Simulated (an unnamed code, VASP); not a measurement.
# AlAs: VASP beside the unnamed code

Wanted: the spread between two codes on one cell, functional and k mesh. The cell is generated by rule, not measured, and may not be a known phase. The cell is taken from a series of runs on this material, whose earlier steps may have relaxed, scaled, displaced or heated it; both programs get it as it stands.

Calculated with the unnamed code; plane waves, with VASP 6.6.1 beside it; PBE.

## 1. Set-up

Symmetry: Pm-3m, No. 221, cubic system. Conventional cell: a = 3.289 Å, b = 3.289 Å, c = 3.289 Å, α = 90.00°, β = 90.00°, γ = 90.00°. Al has 8 As at 2.85 Å nearest. Nearest to As lie 8 Al at 2.85 Å. Farther neighbours are not listed.

## 2. VASP: relaxation of cell and atoms, PBE, pair 1

The relaxed volume is the usual yardstick between codes: in a stiff, nearly cubic crystal its relative difference is about their pressure difference at one cell divided by the bulk modulus.

Lines of VASP's logs that name or quote its potential files are left out.

Contents of INCAR:

```
SYSTEM = AlAs
PREC = Accurate
ENCUT = 500
EDIFF = 1E-07
NELM = 120
ISMEAR = 1
SIGMA = 0.2
LREAL = .FALSE.
ALGO = Normal
GGA = PE
NBANDS = 10
LORBIT = 11
LWAVE = .FALSE.
LCHARG = .FALSE.
ISIF = 3
IBRION = 2
NSW = 80
EDIFFG = -0.005
LASPH = .TRUE.
GGA_COMPAT = .FALSE.
NELMIN = 4
KPAR = 2
```

Contents of POSCAR:

```
AlAs
1.0
    3.2886620000      0.0000000000      0.0000000000
    0.0000000000      3.2886620000      0.0000000000
    0.0000000000      0.0000000000      3.2886620000
Al As
1 1
Direct
    0.0000000000      0.0000000000      0.0000000000
    0.5000000000      0.5000000000      0.5000000000
```

Contents of KPOINTS:

```
Automatic mesh
0
Gamma
12 12 12
0 0 0
```

The projector-augmented-wave data sets are Al and As (PBE family, release 64).

Run with:

```console
mpirun -np 2 vasp_std
```

Numbers of over 12 decimals in the logs are rounded to 6 here.

The program printed:

```text
[banner, memory and clock lines left out]
running    2 mpi-ranks, on    1 nodes
 distrk:  each k-point on    1 cores,    2 groups
 distr:  one band on    1 cores,    1 groups

 POSCAR found type information on POSCAR AlAs
 POSCAR found :  2 types and       2 ions
 LDA part: xc-table for (Slater+PW92), standard interpolation
 POSCAR, INCAR and KPOINTS ok, starting setup
 FFT: planning ... GRIDC
 FFT: planning ... GRID_SOFT
 FFT: planning ... GRID
 WAVECAR not read
 entering main loop
       N       E                     dE             d eps       ncg     rms          rms(c)
DAV:   1     0.118296652541E+02    0.11830E+02   -0.31304E+03  1696   0.601E+02
DAV:   2    -0.751623078486E+01   -0.19346E+02   -0.18674E+02  2146   0.848E+01
DAV:   3    -0.819045754551E+01   -0.67423E+00   -0.66499E+00  2106   0.163E+01
DAV:   4    -0.819354046006E+01   -0.30829E-02   -0.30826E-02  2056   0.125E+00
DAV:   5    -0.819356487567E+01   -0.24416E-04   -0.24415E-04  1956   0.108E-01    0.238E+00
DAV:   6    -0.815019365618E+01    0.43371E-01   -0.60145E-02  1928   0.972E-01    0.138E+00
DAV:   7    -0.813889174864E+01    0.11302E-01   -0.20954E-02  1946   0.662E-01    0.362E-01
DAV:   8    -0.813770866744E+01    0.11831E-02   -0.18788E-03  1842   0.238E-01    0.506E-02
DAV:   9    -0.813771058840E+01   -0.19210E-05   -0.87347E-05  1908   0.613E-02    0.317E-02
DAV:  10    -0.813771016201E+01    0.42639E-06   -0.17794E-06  1960   0.985E-03    0.450E-03
DAV:  11    -0.813771016296E+01   -0.95446E-09   -0.53742E-07  1866   0.318E-03
   1 F= -.81377102E+01 E0= -.81372583E+01  d E =-.813771E+01
 curvature:   0.00 expect dE= 0.000E+00 dE for cont linesearch  0.000E+00
 trial: gam= 0.00000 g(F)=  0.000E+00 g(S)=  0.518E-04 ort = 0.000E+00 (trialstep = 0.100E+01)
 search vector abs. value=  0.518E-04
 bond charge predicted
       N       E                     dE             d eps       ncg     rms          rms(c)
DAV:   1    -0.813776608745E+01   -0.55925E-04   -0.96951E-04  1812   0.154E-01    0.297E-02
DAV:   2    -0.813773415233E+01    0.31935E-04   -0.62051E-05  1820   0.417E-02    0.144E-02
DAV:   3    -0.813772759844E+01    0.65539E-05   -0.16405E-05  1844   0.196E-02    0.426E-03
DAV:   4    -0.813772654370E+01    0.10547E-05   -0.11255E-06  1794   0.565E-03    0.212E-03
DAV:   5    -0.813772644927E+01    0.94437E-07   -0.11300E-07  1000   0.185E-03
   2 F= -.81377264E+01 E0= -.81372689E+01  d E =-.162863E-04
 trial-energy change:   -0.000016  1 .order   -0.000019   -0.000052    0.000014
 step:   0.7428(harm=  0.7922)  dis= 0.00000  next Energy=    -8.137728 (dE=-0.181E-04)
 reached required accuracy - stopping structural energy minimisation
```

From OUTCAR (step 2):

```text
ion  position               nearest neighbor table
   1  0.000  0.000  0.000-   2 2.85   2 2.85   2 2.85   2 2.85   2 2.85   2 2.85   2 2.85   2 2.85

  LATTYP: Found a simple cubic cell.
 ALAT       =     3.2886620000

 Subroutine GETGRP returns: Found 48 space group operations
 (whereof 48 operations were pure point group operations)

The static configuration has the point symmetry O_h .

 Found     84 irreducible k-points:

   k-points           NKPTS =     84   k-points in BZ     NKDIM =     84   number of bands    NBANDS=     10

   dimension x,y,z NGX =    24 NGY =   24 NGZ =   24
   dimension x,y,z NGXF=    48 NGYF=   48 NGZF=   48

   ENCUT  =  500.0 eV  36.75 Ry    6.06 a.u.   6.00  6.00  6.00*2*pi/ulx,y,z

   NELECT =       8.0000    total number of electrons

 k-points in reciprocal lattice and weights: Automatic mesh
   0.00000000  0.00000000  0.00000000       0.001
   0.08333333  0.00000000  0.00000000       0.003
   0.16666667  0.00000000  0.00000000       0.003
   0.25000000  0.00000000  0.00000000       0.003
   0.33333333  0.00000000  0.00000000       0.003
   0.41666667  0.00000000  0.00000000       0.003
   0.50000000  0.00000000  0.00000000       0.002
   0.08333333  0.08333333  0.00000000       0.007
   0.16666667  0.08333333  0.00000000       0.014
[...]
0.50000000  0.50000000  0.41666667       0.003
   0.50000000  0.50000000  0.50000000       0.001

 average (electrostatic) potential at core
       1 -73.8891       2 -47.7769

 E-fermi :   7.2027

 k-point     1 :       0.0000    0.0000    0.0000
  band No.  band energies     occupation
      1      -6.6380      2.00000
      2       6.4234      2.00000
      3       6.4234      2.00000
      4       6.4234      2.00000
      5       6.5845      2.00011
      6      10.5430     -0.00000
      7      10.5430     -0.00000
      8      17.6206      0.00000
      9      17.6206      0.00000
     10      17.6206      0.00000

 k-point     2 :       0.0833    0.0000    0.0000
  band No.  band energies     occupation
      1      -6.5554      2.00000
      2       5.0023      2.00000
      3       6.5006      2.00001
      4       6.5006      2.00001
      5       7.4584     -0.07009
      6      10.6358     -0.00000
      7      11.3292      0.00000
      8      17.0357      0.00000
      9      17.0357      0.00000
    ...

 k-point     3 :       0.1667    0.0000    0.0000
  band No.  band energies     occupation
      1      -6.3115      2.00000
      2       3.3417      2.00000
      3       6.7271      2.00393
      4       6.7271      2.00393
      5       8.0049     -0.00000
      6      10.9144     -0.00000
      7      13.0951      0.00000
      8      15.8171      0.00000
      9      15.8171      0.00000
    ...

  Total       -0.0070183     -0.0070183     -0.0070183     -0.0000000     -0.0000000      0.0000000
  in kB       -0.3155314     -0.3155314     -0.3155314     -0.0000000     -0.0000000      0.0000000
  external PRESSURE =      -0.3155314 kB  Pullay stress =       0.0000000 kB

  energy-cutoff  :      500.00
  volume of cell :       35.64
      direct lattice vectors                 reciprocal lattice vectors
     3.290784376  0.000000000 -0.000000000     0.303878919  0.000000000  0.000000000
    -0.000000000  3.290784376 -0.000000000    -0.000000000  0.303878919 -0.000000000
    -0.000000000  0.000000000  3.290784376     0.000000000  0.000000000  0.303878919

 POSITION                                       TOTAL-FORCE (eV/Angst)
 -----------------------------------------------------------------------------------
      0.00000      0.00000      0.00000        -0.000000     -0.000000      0.000000
      1.64539      1.64539      1.64539         0.000000      0.000000      0.000000
 -----------------------------------------------------------------------------------
    total drift:                                0.000000     -0.000000     -0.000000

  FREE ENERGIE OF THE ION-ELECTRON SYSTEM (eV)
  ---------------------------------------------------
  free  energy   TOTEN  =        -8.1377264493 eV

  energy  without entropy=       -8.1363537965  energy(sigma->0) =       -8.13726890

 reached required accuracy - stopping structural energy minimisation

 total charge
# of ion       s       p       d       tot
------------------------------------------
    1        0.453   0.261   0.000   0.715
    2        1.294   1.361   0.053   2.708
--------------------------------------------------
tot          1.747   1.623   0.053   3.423

[... 3 further parts left out ...]
```

CONTCAR:

```
AlAs
   1.00000000000000
     3.2907843759502078    0.0000000000000000   -0.0000000000000000
    -0.0000000000000000    3.2907843759502078   -0.0000000000000000
    -0.0000000000000000    0.0000000000000000    3.2907843759502078
  Al              As
     1     1
Direct
     0.0000000000000000    0.0000000000000000    0.0000000000000000
     0.5000000000000000    0.5000000000000000    0.5000000000000000
```

## 3. The unnamed code: relaxation of cell and atoms, PBE, pair 1

The unnamed code runs on its PAW soft_1 files.

The same cell, functional, mesh and smearing now go to the unnamed code, which takes its cutoff from its data sets.

Contents of input.yaml:

```yaml
crystal:
  lattice:
    - [3.2886624373, 0.0, 0.0]
    - [0.0, 3.2886624373, 0.0]
    - [0.0, 0.0, 3.2886624373]
  atoms:
    - { symbol: Al, position: [0.0, 0.0, 0.0] }
    - { symbol: As, position: [0.5, 0.5, 0.5] }
kpoints:
  mp_grid: { grid: [12, 12, 12] }
hamiltonian:
  xc: pbe
  pseudopotentials: { kind: paw, paw: { folder: soft_1 } }
scf:
  occupations: { method: methfessel_paxton, width: 0.2 }
output:
  forces: true
  stress: true
  eigenvalues: true
relax:
  adjacent_minimum: "off"
  f_tol: 0.001
  max_steps: 60
  cell: { stress_tol: 0.01 }
```

Run with:

```console
dft run input.yaml --threads 4 --pin off --max-ram 10240MiB --backend cpu --events-out ev --progress --plain --runs-dir out
```

The program printed:

```text
Engine: dft, x86_64-unknown-linux-gnu
Pseudopotentials: kind: paw
Pseudopotential: Al, paw, valence charge 3, recommended cutoff 420 eV (normal), soft_1/Al.paw
Pseudopotential: As, paw, valence charge 15, recommended cutoff 420 eV (normal), soft_1/As.paw
Functional definition: PBE
  parameter kappa = 0.804
  parameter beta = 0.066725
  exchange = pbe_x(kappa = kappa, mu = beta*pi^2/3)
  correlation = pbe_c(beta = beta)
Crystal: 2 atoms, lattice volume = 35.568 Å³
Basis set: ecut = 420 eV, 739 PW (Γ), exchange–correlation on 48×48×48 points (8 copies of the dense FFT grid, shifted against one another)
Bands: 13, of which v1, the nominal top of the filled ones, is band 9 counted from 1 (8 counted from 0)
Symmetry: 48 space group operations
Space group: Pm-3m (ITA 221), of the structure as read, at distance tolerance 3.3e-5 Å
k-points: 84 of 1728
Non-local potential: Al, projectors of the file, l = 0: 2, l = 1: 2, l = 2: 1
Non-local potential: As, projectors of the file, l = 0: 2, l = 1: 2, l = 2: 3, l = 3: 1
PAW form: soft (Blöchl's): semilocal exchange-correlation on the pseudo side does not see the compensation charge
PAW one-centre angular grid: Al, 110 points (default); XC on 64 Gauss nodes
PAW one-centre angular grid: As, 590 points (default); XC on 64 Gauss nodes
Initial density: superposition of atomic densities (chi_scale 0.1, normalization cell, long waves kept (reshape's long-wave potential 0.00 eV rms))
Initial wavefunctions: pseudopotential atomic-orbital guess
Functional: x = pbe(κ = 0.804, μ = 0.219515), c = pbe(β = 0.066725)
SCF iter   1: F=—  HF=-5393.396599 eV  |F-HF|=—  |Δ(HF+E_count)|=         —  Δρ=1.84e-2  dr2=1.13e-1  ethr=3.10e-3  ⟨swp⟩=5.1  Hψ=12734  notcnv=0  defer=1
automatic band count: the SCF goes on with 17 bands, as 13 were too few: the levels above may hold too much charge
preconditioner: auto → none  [metal: Δε(μ)=0.062 eV  Ē_g=13.396 eV  σ=0.200 eV  W_gap=0.25  n_scr=6 (ndim 8)  ℏωp=17.6 eV  f_vac=0.000  D(μ)=1.23/eV (n_scr^D=6)  sad-step TF]
SCF iter   2: F=—  HF=-5393.386722 eV  |F-HF|=—  |Δ(HF+E_count)|=   9.88e-3  S|Δr|=    0.00e0  Δρ=1.22e-2  dr2=5.39e-2  ethr=6.26e-4  ⟨swp⟩=1.8  Hψ=2229  notcnv=0  defer=143
SCF iter   3: F=—  HF=-5393.367085 eV  |F-HF|=—  |Δ(HF+E_count)|=   1.96e-2  S|Δr|=    0.00e0  Δρ=1.49e-3  dr2=1.26e-3  ethr=2.99e-4  ⟨swp⟩=2.6  Hψ=1869  notcnv=0  defer=143
SCF iter   4: F=—  HF=-5393.366798 eV  |F-HF|=—  |Δ(HF+E_count)|=   2.87e-4  S|Δr|=    0.00e0  Δρ=5.26e-4  dr2=8.56e-5  ethr=7.00e-6  ⟨swp⟩=2.3  Hψ=1653  notcnv=0  defer=143
SCF iter   5: F=—  HF=-5393.366774 eV  |F-HF|=—  |Δ(HF+E_count)|=   2.37e-5  S|Δr|=    0.00e0  Δρ=1.06e-4  dr2=2.00e-6  ethr=4.76e-7  ⟨swp⟩=2.0  Hψ=1984  notcnv=0  defer=145
SCF iter   6: F=—  HF=-5393.366774 eV  |F-HF|=—  |Δ(HF+E_count)|=   4.09e-7  S|Δr|=    0.00e0  Δρ=3.46e-5  dr2=4.77e-7  ethr=1.11e-8  ⟨swp⟩=2.0  Hψ=1992  notcnv=0  defer=145
SCF iter   7: F=-5393.366774 eV  HF=-5393.366774 eV  |F-HF|=2.57e-9  |Δ(HF+E_count)|=   9.93e-8  S|Δr|=    0.00e0  Δρ=4.21e-6  dr2=5.25e-9  ethr=5.56e-10  ⟨swp⟩=6.8  Hψ=6808  notcnv=0
SCF 1 converged in 7 iterations: F = -5393.366774 eV  dr2 = 5.25e-9
  greatest PAW one-centre occupation: 0.999 electrons in one spin orbital (limit 2), on the As atom at site 1 (counted from 0), in its partial waves of l = 2
relax step   1: F+E_penalty+E_count = -5393.36677371 eV  Δ(F+E_penalty+E_count) = +0.000e0 eV  max|allowed force component| = 1.315e-30 eV/Å  Δτ_max = 0.0000 Å  P = +0.006 GPa  Ω = 35.568 Å³  (7 SCF iters, dr2 threshold 1.00e-7 eV, accepted)
Bands: 17, of which v1, the nominal top of the filled ones, is band 9 counted from 1 (8 counted from 0)
Initial density: handed on by an earlier stage of this run
Initial wavefunctions: pseudopotential atomic-orbital guess (no wavefunctions were taken with the density)
iter 1 solved again at ethr=6.26e-8 eV; its pass at ethr=3.10e-3 eV (dr2=1.13e-5 eV) is discarded
SCF iter   1: F=—  HF=-5393.366802 eV  |F-HF|=—  |Δ(HF+E_count)|=         —  Δρ=4.47e-6  dr2=6.79e-9  ethr=6.26e-8  ⟨swp⟩=2.8  Hψ=10229  notcnv=0
preconditioner: auto → none  [metal: Δε(μ)=0.049 eV  Ē_g=13.378 eV  σ=0.200 eV  W_gap=0.20  n_scr=6 (ndim 8)  ℏωp=17.6 eV  f_vac=0.000  D(μ)=1.23/eV (n_scr^D=6)]
SCF iter   2: F=—  HF=-5393.366774 eV  |F-HF|=—  |Δ(HF+E_count)|=   2.81e-5  S|Δr|=    0.00e0  Δρ=2.08e-6  dr2=1.45e-9  ethr=3.77e-11  ⟨swp⟩=2.0  Hψ=2203  notcnv=0
SCF iter   3: F=—  HF=-5393.366774 eV  |F-HF|=—  |Δ(HF+E_count)|=  1.61e-10  S|Δr|=    0.00e0  Δρ=1.14e-6  dr2=2.41e-10  ethr=8.06e-12  ⟨swp⟩=2.5  Hψ=2008  notcnv=0
SCF iter   4: F=—  HF=-5393.366774 eV  |F-HF|=—  |Δ(HF+E_count)|=  2.09e-10  S|Δr|=    0.00e0  Δρ=1.55e-7  dr2=1.19e-11  ethr=1.34e-12  ⟨swp⟩=2.5  Hψ=1809  notcnv=0
SCF iter   5: F=-5393.366774 eV  HF=-5393.366774 eV  |F-HF|=1.82e-12  |Δ(HF+E_count)|=  3.64e-12  S|Δr|=    0.00e0  Δρ=1.86e-8  dr2=2.03e-13  ethr=1.00e-12  ⟨swp⟩=3.3  Hψ=4779  notcnv=0
SCF 2 converged in 5 iterations: F = -5393.366774 eV  dr2 = 2.03e-13
relax step   2: F+E_penalty+E_count = -5393.36677371 eV  Δ(F+E_penalty+E_count) = -2.883e-9 eV  max|allowed force component| = 7.889e-31 eV/Å  Δτ_max = 0.0000 Å  P = +0.006 GPa  Ω = 35.568 Å³  stress off target by 6.44e-3 GPa  SCF on the basis re-selected at this cell (its energy is not comparable with the rows above)  (5 SCF iters)
basis re-selected at this cell: Δ(F+E_penalty+E_count) = -2.883e-9 eV, ΔP = -0.000 GPa vs the last step (what re-selecting the basis moved, of the pressure what is left beyond the Pulay correction that the steps carried, after the strain that the cell walked since its last selection, with what the two solves' SCF thresholds leave and, on support functions, any second-order correction that the steps lacked; it is no m [...]
SCF converged after 5 iterations
Stability not checked: this state was not tested for a lower state beside it, because cold or Methfessel-Paxton smearing, or corrected tetrahedra, fill the levels in a way that the test cannot read (fill_not_monotonic; see scf.lower_state_search)
Free energy (F): -5393.366774 eV
Harris-Foulkes:  -5393.366774 eV  (|F-HF|=1.82e-12)
Internal energy: -5393.365349 eV  (E = F + TS)
E sigma→0 (E₀):  -5393.366418 eV
Entropy (-TS):   -0.001425 eV (-0.712 meV/atom)
Fermi energy:    10.069525 eV
--- Per-component energies (eV) ---
  E_band       = -220.822330
  E_kinetic    = 118.864236
  E_local      = -2115.953598  (includes V_loc(G=0)·N_el)
  E_nonlocal   = -383.100912
  E_hartree    = 1189.008259
  E_xc         = -107.921324
  E_vxc        = -102.751991  (∫ρ·V_xc dr)
  E_paw        = -2482.724502  (= ΣΔE_a)
  E_vpaw       = -115.896549  (= ΣTr[D̂ρ^β])
  E_aug_tail   = -0.000014  (compensation charges beyond the density's cutoff)
  E_ewald      = -1611.537493
  E_smearing   = -0.001425  (= −TS)
  E_closure    = 0.000000  (closes the sum)
  Σ components = -5393.366774   (vs F -5393.366774, Δ=0.00e0)
--- Forces (eV/Å), atoms counted from 1 ---
  atom   1  Al     0.00000000    -0.00000000     0.00000000
  atom   2  As     0.00000000    -0.00000000    -0.00000000
  max |Σ_I F_I| component: 7.63e-30 eV/Å
--- Stress (GPa, compression-positive) ---
        0.006437       0.000000       0.000000
       -0.000000       0.006437       0.000000
       -0.000000       0.000000       0.006437
  P = ⅓ Tr σ = 0.0064 GPa (0.064 kbar)
--- Band table (eV; the first three rows and the last of 84) ---
  k-point 0: bands = [... 5 lower, -3.7836, 9.2892, 9.2892, 9.2892, 9.4619, 13.4018, 13.4018, 20.5074, ... 4 higher]
  k-point 1: bands = [... 5 lower, -3.7009, 7.8698, 9.3663, 9.3663, 10.3325, 13.4948, 14.1909, 19.9259, ... 4 higher]
  k-point 2: bands = [... 5 lower, -3.4570, 6.2069, 9.5925, 9.5925, 10.8792, 13.7738, 15.9629, 18.7072, ... 4 higher]
  k-point 83: bands = [... 5 lower, 1.2469, 6.6055, 6.6055, 6.6055, 9.3300, 9.3300, 9.3300, 9.9330, ... 4 higher]
--- Relaxed structure (1 steps of the walk, 1 accepted, 1 SCFs on fresh bases) ---
  F+E_penalty+E_count = -5393.36677371 eV   max|allowed force component| = 7.889e-31 eV/Å   (the final SCF, on the basis selected at the relaxed cell)
  cell:  # Å, volume = 35.5679 Å³
    - [3.2886624373, 0.0, 0.0]
    - [0.0, 3.2886624373, 0.0]
    - [0.0, 0.0, 3.2886624373]
  atoms:
    - { symbol: Al, position: [0.0, 0.0, 0.0] }
    - { symbol: As, position: [0.500000, 0.500000, 0.500000] }
```

It took 1.7 s on 4 threads of Intel Xeon Platinum 8488C (Sapphire Rapids), shared host; peak memory 0.41 GiB.

Reading the cycles: dr2 is the Hartree energy of the density residual (eV), the measure of convergence; HF is the Harris–Foulkes estimate of the energy, which meets the free energy F at convergence.

## 4. Comparison

Known differences besides the potentials themselves: the data sets hold 18 valence electrons in the unnamed code (on its PAW soft_1 files) and 8 in VASP; the cutoff is 420 eV in the unnamed code and 500 eV in VASP; the unnamed code adds a Pulay correction to the stress that steers its cell, VASP none. Total energies have different zeros and are not compared.

The two programs side by side:

```csv
quantity,unnamed code,VASP,difference
volume (Å³),35.57,35.64,-0.19 %
"edge a after relaxation, in the typed setting (Å)",3.289,3.291,-0.06 %
```

(Part 1 of 2 ends here.)

[Lines on the potential files, build, host, timing and source positions are cut from VASP's logs without a mark.]

[Logs are printed without paths, hosts, clocks, repeated set-up lines and the standing remarks that a program may print on its own settings, such as how far it seeks lower states.]

[Hosts, paths, dates, database ids (printed as entryN), source tags and the programs' standing remarks are cut or masked in the printed files.]

[VASP runs that did not converge can be left out without a line of their own.]
